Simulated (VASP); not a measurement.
Input:

```
ScAs
1.0
    0.00000     2.74112     2.74112
    2.74112     0.00000     2.74112
    2.74112     2.74112     0.00000
Sc As
1 1
Direct
  0.00000   0.00000   0.00000
  0.50000   0.50000   0.50000
```

The numbers are results of PBE GGA, VASP's PBE PAW potentials (set 64) (plane waves; VASP), not measurements. Run with 400 eV cut-off, 10×10×10 Γ-centred mesh, first-order Methfessel-Paxton smearing of 0.10 eV, potentials Sc_sv As.

### Question
What does the run give for the energy per atom (σ→0)?

### Answer

| Item | Result |
|---|---|
| energy per atom (σ→0) | -6.833 eV/atom |

Only differences to runs with the same potentials and settings are physical.

The structure comes from a computed database's ScAs entry (Fm-3m); how it stands against other phases isn't given here. The cell was not relaxed at this level.
